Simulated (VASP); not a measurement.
Computed with PBE GGA, VASP's PBE PAW potentials (set 64) (plane waves; VASP).

Input for VASP

**INCAR**
```
SYSTEM = Sr(110) slab
PREC = Normal
ENCUT = 400
EDIFF = 1E-5
NELM = 100
ALGO = Normal
LREAL = .FALSE.
LASPH = .TRUE.
ISMEAR = 1
SIGMA = 0.1
GGA = PE
LMAXMIX = 4
LWAVE = .TRUE.
LCHARG = .FALSE.
NELMIN = 4
LDIPOL = .TRUE.
IDIPOL = 3
DIPOL = 0.5 0.5 0.5
IBRION = 2
ISIF = 2
NSW = 50
EDIFFG = -0.03
```

### POSCAR
```
Sr(110) slab
1
    4.2563446125    -0.0000000000    -0.0000000000
   -0.0000000000     6.0193805986     0.0000000000
    0.0000000000     0.0000000000    27.6194803833
Sr
6
Direct
  0.0000000000   0.0000000000   0.3073670000
  0.5000000000   0.5000000000   0.3844200000
  0.0000000000   0.0000000000   0.4614730000
  0.5000000000   0.5000000000   0.5385270000
  0.0000000000   0.0000000000   0.6155800000
  0.5000000000   0.5000000000   0.6926330000
```

### KPOINTS
```
Automatic mesh
0
G
7 5 1
0 0 0
```

POTCAR, in this order: Sr_sv (PBE.64 set). Program: vasp_std.

What VASP printed:

**OSZICAR**
```
       N       E                     dE             d eps       ncg     rms          rms(c)
DAV:   1     0.333651017622E+03    0.33365E+03   -0.24363E+04  1232   0.104E+03
DAV:   2     0.307106539222E+02   -0.30294E+03   -0.29967E+03  1012   0.263E+02
DAV:   3    -0.589998855784E+01   -0.36611E+02   -0.36314E+02  1268   0.572E+01
DAV:   4    -0.938186555421E+01   -0.34819E+01   -0.34619E+01  1344   0.194E+01
DAV:   5    -0.959529546497E+01   -0.21343E+00   -0.21245E+00  1332   0.410E+00    0.302E+01
DAV:   6    -0.883846524431E+01    0.75683E+00   -0.10277E+01  1120   0.724E+00    0.155E+01
DAV:   7    -0.871065274702E+01    0.12781E+00   -0.60670E+00  1104   0.477E+00    0.105E+01
DAV:   8    -0.851150071316E+01    0.19915E+00   -0.11563E+00  1080   0.235E+00    0.221E+00
DAV:   9    -0.852102265989E+01   -0.95219E-02   -0.14838E-01  1304   0.817E-01    0.125E+00
DAV:  10    -0.852283667286E+01   -0.18140E-02   -0.87091E-03  1136   0.323E-01    0.625E-01
DAV:  11    -0.852356231116E+01   -0.72564E-03   -0.52174E-03  1176   0.183E-01    0.238E-01
DAV:  12    -0.852395006312E+01   -0.38775E-03   -0.90024E-04  1352   0.798E-02    0.614E-02
DAV:  13    -0.852423782476E+01   -0.28776E-03   -0.22444E-04   816   0.291E-02    0.449E-02
DAV:  14    -0.852444112179E+01   -0.20330E-03   -0.16429E-04   840   0.289E-02    0.361E-02
DAV:  15    -0.852449793642E+01   -0.56815E-04   -0.98558E-05   848   0.196E-02    0.161E-02
DAV:  16    -0.852452642922E+01   -0.28493E-04   -0.24791E-05   728   0.114E-02    0.908E-03
DAV:  17    -0.852456136884E+01   -0.34940E-04   -0.18137E-05   744   0.748E-03    0.488E-03
DAV:  18    -0.852457741134E+01   -0.16043E-04   -0.53674E-06   664   0.465E-03    0.374E-03
DAV:  19    -0.852459029251E+01   -0.12881E-04   -0.33980E-06   648   0.350E-03    0.214E-03
DAV:  20    -0.852459592564E+01   -0.56331E-05   -0.44917E-06   648   0.352E-03
   1 F= -.85245959E+01 E0= -.85216614E+01  d E =-.852460E+01
       N       E                     dE             d eps       ncg     rms          rms(c)
DAV:   1    -0.852498702907E+01   -0.39674E-03   -0.62734E-02   880   0.100E+00    0.685E-02
DAV:   2    -0.852508546841E+01   -0.98439E-04   -0.13421E-03   976   0.154E-01    0.313E-02
DAV:   3    -0.852509677533E+01   -0.11307E-04   -0.13345E-04  1192   0.305E-02    0.157E-02
DAV:   4    -0.852509839167E+01   -0.16163E-05   -0.66636E-06   648   0.825E-03
   2 F= -.85250984E+01 E0= -.85221839E+01  d E =-.502466E-03
       N       E                     dE             d eps       ncg     rms          rms(c)
DAV:   1    -0.852529825783E+01   -0.20148E-03   -0.56456E-01   864   0.301E+00    0.203E-01
DAV:   2    -0.852617049684E+01   -0.87224E-03   -0.12094E-02   920   0.461E-01    0.952E-02
DAV:   3    -0.852625287145E+01   -0.82375E-04   -0.12014E-03  1312   0.916E-02    0.471E-02
DAV:   4    -0.852625700951E+01   -0.41381E-05   -0.63244E-05   800   0.227E-02
   3 F= -.85262570E+01 E0= -.85234065E+01  d E =-.166108E-02
       N       E                     dE             d eps       ncg     rms          rms(c)
DAV:   1    -0.852328889001E+01    0.29640E-02   -0.22584E+00   864   0.605E+00    0.402E-01
DAV:   2    -0.852679148411E+01   -0.35026E-02   -0.48601E-02   912   0.924E-01    0.191E-01
DAV:   3    -0.852712026002E+01   -0.32878E-03   -0.48304E-03  1392   0.184E-01    0.928E-02
DAV:   4    -0.852713992011E+01   -0.19660E-04   -0.24058E-04  1100   0.449E-02    0.749E-02
DAV:   5    -0.852713414124E+01    0.57789E-05   -0.63734E-05   812   0.207E-02
   4 F= -.85271341E+01 E0= -.85244474E+01  d E =-.253822E-02
```

OUTCAR:
```
------------------------ aborting loop because EDIFF is reached ----------------------------------------
  FORCE on cell =-STRESS in cart. coord.  units (eV):
  Direction    XX          YY          ZZ          XY          YZ          ZX
  --------------------------------------------------------------------------------------
  Total        0.1479416     -1.3861190      0.0078530      0.0000000      0.0000000      0.0000000
  in kB        0.3349631     -3.1383907      0.0177804      0.0000000      0.0000000      0.0000000
  external PRESSURE =      -0.9285491 kB  Pullay stress =       0.0000000 kB
  volume of cell :      707.63
      direct lattice vectors                 reciprocal lattice vectors
     4.256344613  0.000000000  0.000000000     0.234943382  0.000000000  0.000000000
     0.000000000  6.019380599  0.000000000     0.000000000  0.166130050  0.000000000
     0.000000000  0.000000000 27.619480383     0.000000000  0.000000000  0.036206329
 POSITION                                       TOTAL-FORCE (eV/Angst)
 -----------------------------------------------------------------------------------
      0.00000      0.00000      8.49109         0.000000      0.000000     -0.004153
      2.12817      3.00969     10.62221         0.000000      0.000000      0.000975
      0.00000      0.00000     12.71074         0.000000      0.000000      0.002008
      2.12817      3.00969     14.90874         0.000000      0.000000     -0.002008
      0.00000      0.00000     16.99727         0.000000      0.000000     -0.000975
      2.12817      3.00969     19.12839         0.000000      0.000000      0.004153
 -----------------------------------------------------------------------------------
    total drift:                                0.000000     -0.000000      0.000000
  FREE ENERGIE OF THE ION-ELECTRON SYSTEM (eV)
  ---------------------------------------------------
  free  energy   TOTEN  =        -8.5271341412 eV

  energy  without entropy=       -8.5190739602  energy(sigma->0) =       -8.52444741

 reached required accuracy - stopping structural energy minimisation
```
(Selected blocks of OUTCAR.)

CONTCAR:
```
Sr(110) slab
   1.00000000000000
     4.2563446125000004    0.0000000000000000    0.0000000000000000
     0.0000000000000000    6.0193805985999997    0.0000000000000000
     0.0000000000000000    0.0000000000000000   27.6194803833000009
  Sr
     6
Direct
     0.0000000000000000    0.0000000000000000    0.3074312770860930
     0.5000000000000000    0.5000000000000000    0.3845912411313771
     0.0000000000000000    0.0000000000000000    0.4602091247295974
     0.5000000000000000    0.5000000000000000    0.5397908752704026
     0.0000000000000000    0.0000000000000000    0.6154087588686229
     0.5000000000000000    0.5000000000000000    0.6925687229139070
```

The cell is a thin slab with vacuum, built from Sr (fcc): (110) face.
